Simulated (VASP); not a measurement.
# Ti3SnC2 (P6/mmm) in VASP: single point with r2SCAN

Aim: the single point of Ti3SnC2 with r2SCAN.

Everything below comes from runs of VASP 6.6.1. Logs are shortened: lines on timing, memory, paths and dates and some standing lists are left out, and cuts for length are marked.

### 1 The cell of the first run

It takes space group P6/mmm (No. 191, hexagonal). The conventional cell has a = 5.267 Å, b = 5.267 Å, c = 3.296 Å, α = 90.00°, β = 90.00°, γ = 120.00°. Within 3.0 Å of Ti (site symmetry mmm) lie 4 C at 2.24 Å and 4 Ti at 2.63 Å. Within 4.0 Å of Sn (site symmetry 6/mmm) lie 6 C at 3.04 Å and 12 Ti at 3.11 Å and 2 Sn at 3.30 Å. C (site symmetry -6m2) has 6 Ti at 2.24 Å within 3.0 Å.

### 2 Single point, r2SCAN

POSCAR

```
Ti3SnC2
1.0
    5.2670750261      0.0000000000      0.0000000000
   -2.6335375130      4.5614207761      0.0000000000
    0.0000000000      0.0000000000      3.2958485503
Ti Sn C
3 1 2
Direct
    0.5000000000      0.0000000000      0.5000000000
    0.5000000000      0.5000000000      0.5000000000
    0.0000000000      0.5000000000      0.5000000000
    0.0000000000      0.0000000000      0.0000000000
    0.3333333333      0.6666666667      0.0000000000
    0.6666666667      0.3333333333      0.0000000000
```

INCAR.step1

```
PREC = Accurate
ENCUT = 520
ISMEAR = 0
SIGMA = 0.1
LREAL = False
LASPH = True
NELM = 100
NBANDS = 38
GGA = PE
ALGO = Normal
EDIFF = 1E-4
LWAVE = True
LCHARG = False
```

INCAR.step2

```
PREC = Accurate
ENCUT = 520
EDIFF = 1E-6
ISMEAR = 0
SIGMA = 0.1
LREAL = False
LASPH = True
NELM = 100
ALGO = Normal
ISIF = 2
LWAVE = False
LCHARG = False
METAGGA = R2SCAN
LMIXTAU = True
NBANDS = 38
ISTART = 1
```

KPOINTS

```
regular mesh
0
Gamma
  6 6 6
```

Potentials or basis: VASP PAW PBE potentials, release 64 (Ti_sv, Sn_d, C).

Started as:

```bash
cat potpaw_PBE.64/Ti_sv/POTCAR potpaw_PBE.64/Sn_d/POTCAR potpaw_PBE.64/C/POTCAR > POTCAR
cp INCAR.step1 INCAR
mpirun -np 1 vasp_std > vasp.out
cp INCAR.step2 INCAR
mpirun -np 1 vasp_std > vasp.out
```

OUTCAR:

```text
PREC = Accurate
   ENCUT = 520
   EDIFF = 1E-6
   ISMEAR = 0
   LREAL = False
   LASPH = True
   NELM = 100
   ISIF = 2
   METAGGA = R2SCAN
   ISTART = 1

 ion  position               nearest neighbor table
   1  0.500  0.000  0.500-   5 2.24   6 2.24   5 2.24   6 2.24   2 2.63   2 2.63   3 2.63   3 2.63
                             4 3.11   4 3.11   4 3.11   4 3.11
   2  0.500  0.500  0.500-   5 2.24   6 2.24   5 2.24   6 2.24   1 2.63   1 2.63   3 2.63   3 2.63
                             4 3.11   4 3.11   4 3.11   4 3.11
   3  0.000  0.500  0.500-   5 2.24   6 2.24   5 2.24   6 2.24   1 2.63   1 2.63   2 2.63   2 2.63
                             4 3.11   4 3.11   4 3.11   4 3.11
   4  0.000  0.000  0.000-   3 3.11   3 3.11   3 3.11   3 3.11   2 3.11   2 3.11   2 3.11   2 3.11
                             1 3.11   1 3.11   1 3.11   1 3.11
   5  0.333  0.667  0.000-   1 2.24   1 2.24   3 2.24   3 2.24   2 2.24   2 2.24
   6  0.667  0.333  0.000-   1 2.24   1 2.24   3 2.24   3 2.24   2 2.24   2 2.24

  LATTYP: Found a hexagonal cell.
 ALAT       =     5.2670750261
 C/A-ratio  =     0.6257455104

  Lattice vectors:

 A1 = (   5.2670750261,   0.0000000000,   0.0000000000)
 A2 = (  -2.6335375130,   4.5614207761,   0.0000000000)
 A3 = (   0.0000000000,   0.0000000000,   3.2958485503)

Analysis of symmetry for initial positions (statically):
=====================================================================
 Subroutine PRICEL returns:
 Original cell was already a primitive cell.

 Routine SETGRP: Setting up the symmetry group for a
 hexagonal supercell.

 Subroutine GETGRP returns: Found 24 space group operations
 (whereof 24 operations were pure point group operations)
 out of a pool of 24 trial point group operations.

The static configuration has the point symmetry D_6h.

Analysis of symmetry for dynamics (positions and initial velocities):
=====================================================================
 Subroutine PRICEL returns:
 Original cell was already a primitive cell.

 Routine SETGRP: Setting up the symmetry group for a
 hexagonal supercell.

 Subroutine GETGRP returns: Found 24 space group operations
 (whereof 24 operations were pure point group operations)
 out of a pool of 24 trial point group operations.

The dynamic configuration has the point symmetry D_6h.

 Subroutine INISYM returns: Found 24 space group operations
 (whereof 24 operations are pure point group operations),
 and found     1 'primitive' translations

----------------------------------------------------------------------------------------

                                     Primitive cell

  volume of cell :      79.1839

  direct lattice vectors                    reciprocal lattice vectors
     5.267075026  0.000000000  0.000000000     0.189858697  0.109614970  0.000000000
    -2.633537513  4.561420776  0.000000000     0.000000000  0.219229939  0.000000000
     0.000000000  0.000000000  3.295848550     0.000000000  0.000000000  0.303412000

  length of vectors
     5.267075026  5.267075026  3.295848550     0.219229939  0.219229939  0.303412000

  position of ions in fractional coordinates (direct lattice)
     0.500000000  0.000000000  0.500000000
     0.500000000  0.500000000  0.500000000
     1.000000000  0.500000000  0.500000000
     0.000000000  0.000000000  0.000000000
     0.333333333  0.666666667  0.000000000
     0.666666667  0.333333333  0.000000000

  ion indices of the primitive-cell ions
   primitive index   ion index
                 1           1
                 2           2
                 3           3
                 4           4
                 5           5
                 6           6

----------------------------------------------------------------------------------------

 KPOINTS: regular mesh

Automatic generation of k-mesh.
 Grid dimensions read from file:
 generate k-points for:    6    6    6

 Generating k-lattice:

  Cartesian coordinates                     Fractional coordinates (reciprocal lattice)
     0.031643116  0.018269162  0.000000000     0.166666667  0.000000000  0.000000000
     0.000000000  0.036538323  0.000000000     0.000000000  0.166666667  0.000000000
     0.000000000  0.000000000  0.050568667     0.000000000  0.000000000  0.166666667

  Length of vectors
     0.036538323  0.036538323  0.050568667

  Shift w.r.t. Gamma in fractional coordinates (k-lattice)
     0.000000000  0.000000000  0.000000000

 Subroutine IBZKPT returns following result:
 ===========================================

 Found     28 irreducible k-points:

 Following reciprocal coordinates:
            Coordinates               Weight
  0.000000  0.000000  0.000000      1.000000
  0.166667 -0.000000  0.000000      6.000000
  0.333333 -0.000000  0.000000      6.000000
  0.500000 -0.000000  0.000000      3.000000
  0.166667  0.166667  0.000000      6.000000
  0.333333  0.166667  0.000000     12.000000
[... 16 lines left out ...]
  0.166667 -0.000000  0.500000      6.000000
  0.333333 -0.000000  0.500000      6.000000
 [... further k-points ...]
   k-points           NKPTS =     28   k-points in BZ     NKDIM =     28   number of bands    NBANDS=     38
   number of dos      NEDOS =    301   number of ions     NIONS =      6
   total plane-waves  NPLWV =  44800
   dimension x,y,z NGX =    40 NGY =   40 NGZ =   28
   dimension x,y,z NGXF=    80 NGYF=   80 NGZF=   56
   ions per type =               3   1   2
   NGX,Y,Z   is equivalent  to a cutoff of  12.63, 12.63, 14.12 a.u.
   NGXF,Y,Z  is equivalent  to a cutoff of  25.25, 25.25, 28.25 a.u.
 SYSTEM =  unknown system
   PREC   = accura    normal or accurate (medium, high low for compatibility)
   ISTART =      1    job   : 0-new  1-cont  2-samecut
   ICHARG =      0    charge: 1-file 2-atom 10-const
   ISPIN  =      1    spin polarized calculation?
   LNONCOLLINEAR =      F non collinear calculations
   LSORBIT =      F    spin-orbit coupling
   LASPH  =      T    aspherical Exc in radial PAW
   ENCUT  =  520.0 eV  38.22 Ry    6.18 a.u.   9.79  9.79  6.13*2*pi/ulx,y,z
   NELM   =    100;   NELMIN=  2; NELMDL=  0     # of ELM steps
   EDIFF  = 0.1E-05   stopping-criterion for ELM
   LREAL  =      F    real-space projection
   EDIFFG = 0.1E-04   stopping-criterion for IOM
   NSW    =      0    number of steps for IOM
   IBRION =     -1    ionic relax: 0-MD 1-quasi-New 2-CG
   NFREE  =      0    steps in history (QN), initial steepest desc. (CG)
   ISIF   =      2    stress and relaxation
   ISYM   =      2    0-nonsym 1-usesym 2-fastsym
   POTIM  = 0.5000    time-step for ionic-motion
   TEBEG  =    0.0;   TEEND  =   0.0 temperature during run
   PSTRESS=    0.0 pullay stress
   NELECT =      58.0000    total number of electrons
   NUPDOWN=      -1.0000    fix difference up-down
   EMIN   =  10.00;   EMAX   =-10.00  energy-range for DOS
   EFERMI =   0.00;   METHOD = LEGACY
   ISMEAR =     0;   SIGMA  =   0.10  broadening in eV -4-tet -1-fermi 0-gaus
   EFERMI_NEDOS =   21; number of points for ismear=-14 and -15
   IALGO  =     38    algorithm
   IMIX   =      4    mixing-type and parameters
     AMIX     =   0.40;   BMIX     =  1.00
     AMIX_MAG =   1.60;   BMIX_MAG =  1.00
  volume/ion in A,a.u.               =      13.20        89.06
  Fermi-wavevector in a.u.,A,eV,Ry     =   1.475724  2.788714 29.630250  2.177762
  Thomas-Fermi vector in A             =   2.590338
   LORBIT       =      0    0 simple, 1 ext, 2 COOP (PROOUT), +10 PAW based schemes
   METAGGA = R2SCAN    functional components
   LHFCALC =     F    Hartree Fock is set to
   AEXX    =    0.0000 exact exchange contribution
   IVDW    =     0    specifies the selected vdW correction
   LEPSILON=     F    determine dielectric tensor
   LRPA    =     F    only Hartree local field effects (RPA)
 non-spin polarized calculation
 Gauss-broadening in eV      SIGMA  =   0.10
  energy-cutoff  :      520.00
  volume of cell :       79.18
 maximum number of plane-waves:      2144
 NGX is ok and might be reduce to    40
   NGX = 19   NGY = 19   NGZ = 13

 number of electron      58.0000015 magnetization

 Free energy of the ion-electron system (eV)
  ---------------------------------------------------
  ext. energy  EPLUGINS =         0.00000000
  ---------------------------------------------------
  free energy    TOTEN  =       -84.31156011 eV

  energy without entropy =      -84.30378777  energy(sigma->0) =      -84.30767394

 E-fermi :   9.9062     XC(G=0): -13.1037

 val. band max:        9.8387162956   @ k =   0.5000  -0.0000   0.3333
 cond. band min:       9.9212710076   @ k =   0.3333   0.3333   0.0000
 fundamental gap:      0.0825547120
 Fermi energy:         9.9062372767

 k-point     1 :       0.0000    0.0000    0.0000
  band No.  band energies     occupation
      1     -49.1159      2.00000
      2     -48.9165      2.00000
      3     -48.9165      2.00000
      4     -24.9794      2.00000
      5     -24.6058      2.00000
      6     -24.6058      2.00000
[... 30 lines left out ...]
     37      13.0972      0.00000
     38      13.1607      0.00000

 k-point     2 :       0.1667   -0.0000    0.0000
  band No.  band energies     occupation
      1     -49.1043      2.00000
      2     -48.9286      2.00000
      3     -48.9166      2.00000
      4     -24.9199      2.00000
      5     -24.5960      2.00000
      6     -24.5655      2.00000
[... 30 lines left out ...]
     37      13.2308      0.00000
     38      13.3864      0.00000

 k-point     3 :       0.3333   -0.0000    0.0000
  band No.  band energies     occupation
      1     -49.0744      2.00000
      2     -48.9594      2.00000
      3     -48.9167      2.00000
      4     -24.7924      2.00000
      5     -24.5345      2.00000
      6     -24.4561      2.00000
[... 30 lines left out ...]
     37      13.2096      0.00000
[... 781 lines left out ...]
 k-point    23 :       0.1667   -0.0000    0.5000
  band No.  band energies     occupation
      1     -49.0927      2.00000
      2     -48.9186      2.00000
      3     -48.9068      2.00000
      4     -24.8852      2.00000
      5     -24.5776      2.00000
      6     -24.5483      2.00000
[... 30 lines left out ...]
     37      13.2912      0.00000
     38      13.4844      0.00000

 k-point    24 :       0.3333   -0.0000    0.5000
  band No.  band energies     occupation
      1     -49.0631      2.00000
      2     -48.9492      2.00000
      3     -48.9069      2.00000
      4     -24.7611      2.00000
      5     -24.5144      2.00000
      6     -24.4407      2.00000
[... 30 lines left out ...]
     37      12.9119      0.00000
     38      13.2106      0.00000

 [... further k-points ...]
[... 5 lines left out ...]
  --------------------------------------------------------------------------------------
  -------------------------------------------------------------------------------------
  Total        8.5537032      8.5537032    -12.6374310      0.0000000     -0.0000000     -0.0000000
  in kB      173.0724219    173.0724219   -255.7010384      0.0000000     -0.0000000     -0.0000000
  external PRESSURE =      30.1479352 kB  Pullay stress =       0.0000000 kB

 VOLUME and BASIS-vectors are now :
 -----------------------------------------------------------------------------
  energy-cutoff  :      520.00
  volume of cell :       79.18
      direct lattice vectors                 reciprocal lattice vectors
     5.267075026  0.000000000  0.000000000     0.189858697  0.109614970  0.000000000
    -2.633537513  4.561420776  0.000000000     0.000000000  0.219229939  0.000000000
     0.000000000  0.000000000  3.295848550     0.000000000  0.000000000  0.303412000

 POSITION                                       TOTAL-FORCE (eV/Angst)
 -----------------------------------------------------------------------------------
      2.63354      0.00000      1.64792         0.000000      0.000000     -0.000000
      1.31677      2.28071      1.64792         0.000000      0.000000     -0.000000
     -1.31677      2.28071      1.64792         0.000000      0.000000     -0.000000
      0.00000      0.00000      0.00000         0.000000      0.000000     -0.000000
     -0.00000      3.04095      0.00000         0.000000      0.000000      0.000000
      2.63354      1.52047      0.00000        -0.000000     -0.000000     -0.000000
 -----------------------------------------------------------------------------------
    total drift:                               -0.000000      0.000000     -0.000000

  FREE ENERGIE OF THE ION-ELECTRON SYSTEM (eV)
  ---------------------------------------------------
  free  energy   TOTEN  =       -84.3115601136 eV

  energy  without entropy=      -84.3037877737  energy(sigma->0) =      -84.30767394
```

It took 4.5 min on 1 thread of AMD EPYC 7R13 (Zen 3), shared host; peak memory 0.23 GiB.

What came out:

```yaml
Free_energy: -84.3116 eV
Pressure: 3.0 GPa
Band_gap_on_the_k_mesh: zero (band 29 reaches 10.20 eV, above the bottom of band 30 at 9.64 eV)
```

Stress tensor (GPa, compression positive):
```
 17.31   0.00   0.00
  0.00  17.31   0.00
  0.00   0.00 -25.57
```

Caveat: the PAW data sets were made with another functional, which shifts forces and pressure a little; spin-orbit coupling is left out, which moves the levels of the heavy elements.
